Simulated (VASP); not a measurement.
A 70-atom supercell of SiC (4h) holds Si vacancy with a neighbouring C vacancy in charge state -2. Its atoms are relaxed with PBE in two spin states: without spin polarization (0 μB), and with the total moment held at 2 μB. The energies compared are single points at these two structures, computed with HSE06 screened hybrid, VASP's PBE PAW potentials (set 64) (plane waves; VASP). Numerical set-up: PREC = Normal, LREAL = Auto, ISYM = 0, NELECT = 282.0, EDIFF = 1E-5, 400 eV cut-off, 1×1×1 Γ-centred mesh, Gaussian smearing of 0.050 eV, potentials Si C.

The cell is charged, with a uniform compensating background. The supercell is sampled at Γ alone, which is coarse: total energies, pressure and levels can be off, energies of defects by several tenths of an eV.

Task: Which spin state lies lower, and by how much?

Result: The state with 0 μB lies lower, by 0.34 eV.

The cell is a supercell with a defect, built from SiC (4h). The cell's shape comes from a PBE relaxation.
